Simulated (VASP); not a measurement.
Take CdF₂ (fluorite), without spin-orbit terms, in VASP with PAW potentials, and its band gap. mBJ is a potential without an energy functional, so only the levels count.

Question: One run gives 2.94 eV. Which level is it?
A) LDA (own cell)
B) HSE06 (PBE cell)
C) r2SCAN (own cell)
D) mBJ (TB09) (PBE cell)

Answer: A, LDA (own cell).  The others give 3.72 (r2SCAN (own cell)), 6.44 (mBJ (TB09) (PBE cell)), 4.96 (HSE06 (PBE cell)).

Only levels that ran to the end are used. Left out are those held back, those with too coarse a band path, GW runs whose mesh misses a band edge, hybrids' fits of cells that aren't cubic and levels without matching references; a question may draw on a part of the rest.

The compound is CdF2 in the fluorite structure.
